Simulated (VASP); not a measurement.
# Y2C (R-3m) in VASP: a series of runs

Y2C is run at these levels: PBEsol; tasks: single point.

Everything below comes from runs of VASP 6.6.1. Logs are shortened: lines on timing, memory, paths and dates and some standing lists are left out, and cuts for length are marked.

## 1. The cell of the first run

Symmetry: R-3m, No. 166, trigonal system. Conventional cell: a = 3.479 Å, b = 3.479 Å, c = 17.551 Å, α = 90.00°, β = 90.00°, γ = 120.00°. Y (site symmetry 3m) has 3 C at 2.41 Å within 3.2 Å. Within 3.2 Å of C (site symmetry -3m) lie 6 Y at 2.41 Å.

## 2. Single point, PBEsol (20.44 Å³/atom)

Input file INCAR:

```
ALGO     = Normal         # electronic algorithm
EDIFF    = 1E-6           # SCF threshold, eV
ENCUT    = 520            # plane-wave cutoff, eV
GGA      = PS             # functional
ISIF     = 2              # what is computed and relaxed
ISMEAR   = -1             # smearing method
LASPH    = True           # aspherical terms in the spheres
LCHARG   = False          # write CHGCAR
LREAL    = False          # projectors in reciprocal space
LWAVE    = False          # write WAVECAR
NBANDS   = 20             # bands
NELM     = 100            # most SCF steps
PREC     = Accurate       # precision mode
SIGMA    = 0.05           # smearing width, eV
```

Input file KPOINTS:

```
k-points
0
Gamma
  12 12 12
```

Input file POSCAR:

```
Y2C
1.0
    1.7395409761      1.0043244508      5.8501940281
   -1.7395409761      1.0043244508      5.8501940281
    0.0000000000     -2.0086489017      5.8501940281
Y C
2 1
Direct
    0.2574152870      0.2574152870      0.2574152870
    0.7425847130      0.7425847130      0.7425847130
    0.0000000000      0.0000000000      0.0000000000
```

Potentials or basis: VASP PAW PBE potentials, release 64 (Y_sv, C).

The run is started by

```sh
cat potpaw_PBE.64/Y_sv/POTCAR potpaw_PBE.64/C/POTCAR > POTCAR
mpirun -np 1 vasp_std > vasp.out
```

OUTCAR:

```text
EDIFF = 1E-6
   ENCUT = 520
   GGA = PS
   ISIF = 2
   ISMEAR = -1
   LASPH = True
   LREAL = False
   NELM = 100
   PREC = Accurate

 ion  position               nearest neighbor table
   1  0.257  0.257  0.257-   3 2.41   3 2.41   3 2.41   2 3.34   2 3.34   2 3.34   2 3.77   2 3.77
                             2 3.77
   2  0.743  0.743  0.743-   3 2.41   3 2.41   3 2.41   1 3.34   1 3.34   1 3.34   1 3.77   1 3.77
                             1 3.77
   3  0.000  0.000  0.000-   2 2.41   2 2.41   1 2.41   1 2.41   2 2.41   1 2.41

  LATTYP: Found a trigonal (rhomboedric) cell.
 ALAT       =     6.1854216167
 COS(alpha) =     0.8418166726

  Lattice vectors:

 A1 = (   1.7395409761,   1.0043244508,   5.8501940281)
 A2 = (  -1.7395409761,   1.0043244508,   5.8501940281)
 A3 = (   0.0000000000,  -2.0086489017,   5.8501940281)

Analysis of symmetry for initial positions (statically):
=====================================================================
 Subroutine PRICEL returns:
 Original cell was already a primitive cell.

 Routine SETGRP: Setting up the symmetry group for a
 trigonal (rhombohedral) supercell.

 Subroutine GETGRP returns: Found 12 space group operations
 (whereof 12 operations were pure point group operations)
 out of a pool of 12 trial point group operations.

The static configuration has the point symmetry D_3d.

Analysis of symmetry for dynamics (positions and initial velocities):
=====================================================================
 Subroutine PRICEL returns:
 Original cell was already a primitive cell.

 Routine SETGRP: Setting up the symmetry group for a
 trigonal (rhombohedral) supercell.

 Subroutine GETGRP returns: Found 12 space group operations
 (whereof 12 operations were pure point group operations)
 out of a pool of 12 trial point group operations.

The dynamic configuration has the point symmetry D_3d.

 Subroutine INISYM returns: Found 12 space group operations
 (whereof 12 operations are pure point group operations),
 and found     1 'primitive' translations

----------------------------------------------------------------------------------------

                                     Primitive cell

  volume of cell :      61.3240

  direct lattice vectors                    reciprocal lattice vectors
     1.739540976  1.004324451  5.850194028     0.287432148  0.165949028  0.056978167
    -1.739540976  1.004324451  5.850194028    -0.287432148  0.165949028  0.056978167
     0.000000000 -2.008648902  5.850194028     0.000000000 -0.331898057  0.056978167

  length of vectors
     6.185421617  6.185421617  6.185421617     0.336753369  0.336753369  0.336753369

  position of ions in fractional coordinates (direct lattice)
     0.257415287  0.257415287  0.257415287
     0.742584713  0.742584713  0.742584713
     0.000000000  0.000000000  0.000000000

  ion indices of the primitive-cell ions
   primitive index   ion index
                 1           1
                 2           2
                 3           3

----------------------------------------------------------------------------------------

 KPOINTS: k-points

Automatic generation of k-mesh.
 Grid dimensions read from file:
 generate k-points for:   12   12   12

 Generating k-lattice:

  Cartesian coordinates                     Fractional coordinates (reciprocal lattice)
     0.023952679  0.013829086  0.004748181     0.083333333  0.000000000  0.000000000
    -0.023952679  0.013829086  0.004748181     0.000000000  0.083333333  0.000000000
     0.000000000 -0.027658171  0.004748181    -0.000000000 -0.000000000  0.083333333

  Length of vectors
     0.028062781  0.028062781  0.028062781

  Shift w.r.t. Gamma in fractional coordinates (k-lattice)
     0.000000000  0.000000000  0.000000000

 Subroutine IBZKPT returns following result:
 ===========================================

 Found    189 irreducible k-points:

 Following reciprocal coordinates:
            Coordinates               Weight
  0.000000  0.000000  0.000000      1.000000
  0.083333 -0.000000  0.000000      6.000000
  0.166667  0.000000 -0.000000      6.000000
  0.250000  0.000000  0.000000      6.000000
  0.333333 -0.000000  0.000000      6.000000
  0.416667  0.000000  0.000000      6.000000
[... 16 lines left out ...]
  0.500000  0.166667 -0.000000     12.000000
 -0.416667  0.166667  0.000000     12.000000
 [... further k-points ...]
   k-points           NKPTS =    189   k-points in BZ     NKDIM =    189   number of bands    NBANDS=     20
   number of dos      NEDOS =    301   number of ions     NIONS =      3
   total plane-waves  NPLWV = 110592
   dimension x,y,z NGX =    48 NGY =   48 NGZ =   48
   dimension x,y,z NGXF=    96 NGYF=   96 NGZF=   96
   ions per type =               2   1
   NGX,Y,Z   is equivalent  to a cutoff of  12.90, 12.90, 12.90 a.u.
   NGXF,Y,Z  is equivalent  to a cutoff of  25.80, 25.80, 25.80 a.u.
 SYSTEM =  unknown system
   PREC   = accura    normal or accurate (medium, high low for compatibility)
   ISTART =      0    job   : 0-new  1-cont  2-samecut
   ICHARG =      2    charge: 1-file 2-atom 10-const
   ISPIN  =      1    spin polarized calculation?
   LNONCOLLINEAR =      F non collinear calculations
   LSORBIT =      F    spin-orbit coupling
   LASPH  =      T    aspherical Exc in radial PAW
   ENCUT  =  520.0 eV  38.22 Ry    6.18 a.u.  11.50 11.50 11.50*2*pi/ulx,y,z
   NELM   =    100;   NELMIN=  2; NELMDL= -5     # of ELM steps
   EDIFF  = 0.1E-05   stopping-criterion for ELM
   LREAL  =      F    real-space projection
[... 7 lines left out ...]
   TEBEG  =    0.0;   TEEND  =   0.0 temperature during run
   PSTRESS=    0.0 pullay stress
   NELECT =      26.0000    total number of electrons
   NUPDOWN=      -1.0000    fix difference up-down
   EMIN   =  10.00;   EMAX   =-10.00  energy-range for DOS
   EFERMI =   0.00;   METHOD = LEGACY
   ISMEAR =    -1;   SIGMA  =   0.05  broadening in eV -4-tet -1-fermi 0-gaus
   EFERMI_NEDOS =   21; number of points for ismear=-14 and -15
   IALGO  =     38    algorithm
   IMIX   =      4    mixing-type and parameters
     AMIX     =   0.40;   BMIX     =  1.00
     AMIX_MAG =   1.60;   BMIX_MAG =  1.00
  volume/ion in A,a.u.               =      20.44       137.94
  Fermi-wavevector in a.u.,A,eV,Ry     =   1.229861  2.324099 20.579587  1.512557
  Thomas-Fermi vector in A             =   2.364731
   LORBIT       =      0    0 simple, 1 ext, 2 COOP (PROOUT), +10 PAW based schemes
   GGA     = PS    functional components
   LHFCALC =     F    Hartree Fock is set to
   AEXX    =    0.0000 exact exchange contribution
   IVDW    =     0    specifies the selected vdW correction
   LEPSILON=     F    determine dielectric tensor
   LRPA    =     F    only Hartree local field effects (RPA)
 non-spin polarized calculation
  energy-cutoff  :      520.00
  volume of cell :       61.32
 maximum number of plane-waves:      1684
 NGX is ok and might be reduce to    48
   NGX = 23   NGY = 23   NGZ = 23

 number of electron      26.0000000 magnetization

 Free energy of the ion-electron system (eV)
  ---------------------------------------------------
  ext. energy  EPLUGINS =         0.00000000
  ---------------------------------------------------
  free energy    TOTEN  =       -24.18479828 eV

  energy without entropy =      -24.15980528  energy(sigma->0) =      -24.17230178

 E-fermi :   3.7631     XC(G=0): -10.4285

 val. band max:        3.7625303294   @ k =  -0.3333   0.3333   0.0000
 cond. band min:       3.7652829602   @ k =  -0.3333  -0.4167   0.1667
 fundamental gap:      0.0027526308
 Fermi energy:         3.7631280383

 k-point     1 :       0.0000    0.0000    0.0000
  band No.  band energies     occupation
      1     -37.8092      2.00000
      2     -37.7030      2.00000
      3     -18.3631      2.00000
      4     -17.6033      2.00000
      5     -17.6033      2.00000
      6     -17.5150      2.00000
[... 12 lines left out ...]
     19       8.2019      0.00000
     20       8.9991      0.00000

 k-point     2 :       0.0833   -0.0000    0.0000
  band No.  band energies     occupation
      1     -37.8028      2.00000
      2     -37.6999      2.00000
      3     -18.3446      2.00000
      4     -17.6547      2.00000
      5     -17.6161      2.00000
      6     -17.5622      2.00000
[... 12 lines left out ...]
     19       8.5856      0.00000
     20       9.2044      0.00000

 k-point     3 :       0.1667    0.0000   -0.0000
  band No.  band energies     occupation
      1     -37.7848      2.00000
      2     -37.6920      2.00000
      3     -18.2943      2.00000
      4     -17.7878      2.00000
      5     -17.6844      2.00000
      6     -17.6503      2.00000
[... 12 lines left out ...]
     19       8.3506      0.00000
     20       9.3058      0.00000

 k-point     4 :       0.2500    0.0000    0.0000
  band No.  band energies     occupation
      1     -37.7591      2.00000
      2     -37.6822      2.00000
      3     -18.2342      2.00000
      4     -17.9586      2.00000
      5     -17.8304      2.00000
      6     -17.6956      2.00000
[... 12 lines left out ...]
     19       8.4593      0.00000
     20       9.2627      0.00000

 k-point     5 :       0.3333   -0.0000    0.0000
  band No.  band energies     occupation
      1     -37.7311      2.00000
      2     -37.6745      2.00000
      3     -18.2347      2.00000
      4     -18.1007      2.00000
      5     -17.9143      2.00000
      6     -17.7397      2.00000
[... 12 lines left out ...]
     19       9.1390      0.00000
     20       9.2495      0.00000

 k-point     6 :       0.4167    0.0000    0.0000
  band No.  band energies     occupation
      1     -37.7072      2.00000
      2     -37.6722      2.00000
      3     -18.3153      2.00000
      4     -18.1869      2.00000
      5     -17.8788      2.00000
      6     -17.7712      2.00000
[... 12 lines left out ...]
     19       9.4104      0.00000
     20       9.9907      0.00000

 k-point     7 :       0.5000    0.0000    0.0000
  band No.  band energies     occupation
      1     -37.6960      2.00000
      2     -37.6738      2.00000
      3     -18.3538      2.00000
      4     -18.2203      2.00000
      5     -17.8322      2.00000
      6     -17.7827      2.00000
[... 12 lines left out ...]
     19       9.6020      0.00000
     20       9.7316      0.00000
[... 277 lines left out ...]
 k-point    20 :       0.2500    0.1667    0.0000
  band No.  band energies     occupation
      1     -37.7675      2.00000
      2     -37.6869      2.00000
      3     -18.2503      2.00000
      4     -17.8937      2.00000
      5     -17.7940      2.00000
      6     -17.6758      2.00000
[... 12 lines left out ...]
     19       8.4437      0.00000
     20       9.7072      0.00000

 k-point    21 :       0.3333    0.1667    0.0000
  band No.  band energies     occupation
      1     -37.7445      2.00000
      2     -37.6791      2.00000
      3     -18.2196      2.00000
      4     -17.9960      2.00000
      5     -17.9062      2.00000
      6     -17.7050      2.00000
[... 12 lines left out ...]
     19       8.9230      0.00000
     20       9.8189      0.00000

 k-point    22 :       0.4167    0.1667   -0.0000
  band No.  band energies     occupation
      1     -37.7195      2.00000
      2     -37.6731      2.00000
      3     -18.2376      2.00000
      4     -18.0899      2.00000
      5     -17.9488      2.00000
      6     -17.7569      2.00000
[... 12 lines left out ...]
     19       9.2681      0.00000
     20       9.9495      0.00000

 k-point    23 :       0.5000    0.1667   -0.0000
  band No.  band energies     occupation
      1     -37.6981      2.00000
      2     -37.6717      2.00000
      3     -18.2833      2.00000
      4     -18.1570      2.00000
      5     -17.9383      2.00000
      6     -17.8318      2.00000
[... 12 lines left out ...]
     19       9.5415      0.00000
     20       9.7626      0.00000

 k-point    24 :      -0.4167    0.1667    0.0000
  band No.  band energies     occupation
      1     -37.6892      2.00000
      2     -37.6722      2.00000
      3     -18.3017      2.00000
      4     -18.1787      2.00000
      5     -17.9352      2.00000
      6     -17.8643      2.00000
[... 12 lines left out ...]
     19       9.2625      0.00000
     20       9.8900      0.00000

 [... further k-points ...]
[... 5 lines left out ...]
  --------------------------------------------------------------------------------------
  -------------------------------------------------------------------------------------
  Total        2.3600031      2.3600031      2.3686075      0.0000000     -0.0000000      0.0000000
  in kB       61.6584973     61.6584973     61.8832988      0.0000000     -0.0000000      0.0000000
  external PRESSURE =      61.7334311 kB  Pullay stress =       0.0000000 kB

 VOLUME and BASIS-vectors are now :
 -----------------------------------------------------------------------------
  energy-cutoff  :      520.00
  volume of cell :       61.32
      direct lattice vectors                 reciprocal lattice vectors
     1.739540976  1.004324451  5.850194028     0.287432148  0.165949028  0.056978167
    -1.739540976  1.004324451  5.850194028    -0.287432148  0.165949028  0.056978167
     0.000000000 -2.008648902  5.850194028     0.000000000 -0.331898057  0.056978167

 POSITION                                       TOTAL-FORCE (eV/Angst)
 -----------------------------------------------------------------------------------
      0.00000     -0.00000      4.51779         0.000000     -0.000000      0.007950
      0.00000     -0.00000     13.03279         0.000000      0.000000     -0.007950
      0.00000      0.00000      0.00000         0.000000     -0.000000      0.000000
 -----------------------------------------------------------------------------------
    total drift:                                0.000000     -0.000000      0.000000

  FREE ENERGIE OF THE ION-ELECTRON SYSTEM (eV)
  ---------------------------------------------------
  free  energy   TOTEN  =       -24.1847982778 eV

  energy  without entropy=      -24.1598052777  energy(sigma->0) =      -24.17230178
```

It took 6.9 min on 1 thread of Intel Xeon Platinum 8488C (Sapphire Rapids), shared host; peak memory 0.51 GiB.

Results:

* Free energy: -24.1848 eV
* Pressure: 6.2 GPa
* Largest force: 0.008 eV/Å
* Band gap on the k mesh: zero (bands 13 and 14 overlap by 0.45 eV)

Forces on the atoms (eV/Å):
```
Y    0.000  0.000  0.008
Y    0.000  0.000 -0.008
C    0.000  0.000  0.000
```

Levels at points of the mesh, in eV from the Fermi level:
```csv
k point,band 11,band 12,band 13,band 14,band 15,band 16
"(0.00, 0.00, 0.00)",-1.84,-1.32,-1.32,2.21,2.29,2.29
"(0.50, 0.00, 0.00)",-1.64,-1.08,-0.37,-0.06,1.03,3.55
"(0.50, 0.50, 0.00)",-1.44,-1.23,-0.63,-0.01,1.64,4.06
"(0.50, 0.50, 0.50)",-1.24,-1.24,-0.60,0.92,2.51,2.51
```

Caveat: the cell stands under pressure; the PAW data sets were made with another functional, which shifts forces and pressure a little.

## 3. Single point, PBEsol

This run uses another cell than the first one, of 22.71 Å³/atom.

Input file INCAR:

```
SYSTEM = Y2C
ALGO     = Normal         ! electronic algorithm
EDIFF    = 1E-6           ! SCF threshold, eV
ENCUT    = 520            ! plane-wave cutoff, eV
GGA      = PS             ! functional
ISIF     = 2              ! what is computed and relaxed
ISMEAR   = -1             ! smearing method
LASPH    = .TRUE.         ! aspherical terms in the spheres
LCHARG   = .TRUE.         ! write CHGCAR
LELF     = .TRUE.         ! ELF
LREAL    = .FALSE.        ! projectors in reciprocal space
LVHAR    = .TRUE.       
LWAVE    = .FALSE.        ! write WAVECAR
NBANDS   = 20             ! bands
NELM     = 80             ! most SCF steps
PREC     = Accurate       ! precision mode
SIGMA    = 0.05           ! smearing width, eV
```

Input file KPOINTS:

```
k-points
0
G
  12 12 12
  0 0 0
```

Input file POSCAR:

```
Y2C
1.0
    1.7896213778      1.0332383842      6.1415044300
   -1.7896213778      1.0332383842      6.1415044300
    0.0000000000     -2.0664767685      6.1415044299
Y C
2 1
Direct
    0.2607869235      0.2607869235      0.2607869235
    0.7392130765      0.7392130765      0.7392130765
    0.0000000000      0.0000000000      0.0000000000
```

Potentials or basis: VASP PAW PBE potentials, release 64 (Y_sv, C).

The run is started by

```sh
cat potpaw_PBE.64/Y_sv/POTCAR potpaw_PBE.64/C/POTCAR > POTCAR
mpirun -np 1 vasp_std > vasp.out
```

It took 7.4 min on 1 thread of Intel Xeon Platinum 8488C (Sapphire Rapids), shared host; peak memory 0.52 GiB.

It converged, with:

* Free energy: -24.2810 eV
* Pressure: -1.1 GPa
* Band gap on the k mesh: zero (bands 13 and 14 overlap by 0.41 eV)

Forces in eV/Å, atoms in the order of the input:
```
Y    0.000  0.000  0.002
Y    0.000  0.000 -0.002
C    0.000  0.000  0.000
```

Levels at points of the mesh, in eV from the Fermi level:
```
           k point  band 10  band 11  band 12  band 13  band 14  band 15  band 16  band 17
(0.00, 0.00, 0.00)    -3.51    -1.96    -1.39    -1.39     2.06     2.12     2.12     3.94
(0.50, 0.00, 0.00)    -2.97    -1.57    -1.19    -0.34    -0.03     0.84     3.55     3.91
(0.50, 0.50, 0.00)    -3.28    -1.46    -1.28    -0.50    -0.02     1.37     3.59     4.43
(0.50, 0.50, 0.50)    -4.05    -1.34    -1.34    -0.80     0.94     2.29     2.29     3.82
```

Caveat: the PAW data sets were made with another functional, which shifts forces and pressure a little.

## 4. Single point, PBEsol (22.71 Å³/atom)

This run uses another cell than the first one, of 22.71 Å³/atom.

Input file INCAR:

```
  PREC = Accurate
  ENCUT = 520
  EDIFF = 1E-6
  ISMEAR = -1
  SIGMA = 0.05
  LREAL = False
  LASPH = True
  NELM = 100
  ALGO = Normal
  ISIF = 2
  LWAVE = False
  LCHARG = True
  GGA = PS
  LELF = True
  LVHAR = True
  NBANDS = 20
```

Input file KPOINTS:

```
regular mesh
0
Gamma
  12 12 12
```

POSCAR is that of step 3.

The run is started by

```sh
cat potpaw_PBE.64/Y_sv/POTCAR potpaw_PBE.64/C/POTCAR > POTCAR
mpirun -np 1 vasp_std > vasp.out
```

Wall time 6.8 min (1 thread of Intel Xeon Platinum 8488C (Sapphire Rapids), shared host); peak memory 0.52 GiB.

The run converged. Its results:

| Quantity | Value |
| --- | --- |
| Free energy | -24.2810 eV |
| Pressure | -1.1 GPa |
| Band gap on the k mesh | zero (bands 13 and 14 overlap by 0.41 eV) |

Forces on the atoms (eV/Å):
```
Y    0.000  0.000  0.002
Y    0.000  0.000 -0.002
C    0.000  0.000  0.000
```

Levels at points of the mesh, in eV from the Fermi level:
| k point | band 10 | band 11 | band 12 | band 13 | band 14 | band 15 | band 16 | band 17 |
| --- | --- | --- | --- | --- | --- | --- | --- | --- |
| (0.00, 0.00, 0.00) | -3.51 | -1.96 | -1.39 | -1.39 | 2.06 | 2.12 | 2.12 | 3.94 |
| (0.50, 0.00, 0.00) | -2.97 | -1.57 | -1.19 | -0.34 | -0.03 | 0.84 | 3.55 | 3.91 |
| (0.50, 0.50, 0.00) | -3.28 | -1.46 | -1.28 | -0.50 | -0.02 | 1.37 | 3.59 | 4.43 |
| (0.50, 0.50, 0.50) | -4.05 | -1.34 | -1.34 | -0.80 | 0.94 | 2.29 | 2.29 | 3.82 |

Caveat: the PAW data sets were made with another functional, which shifts forces and pressure a little.
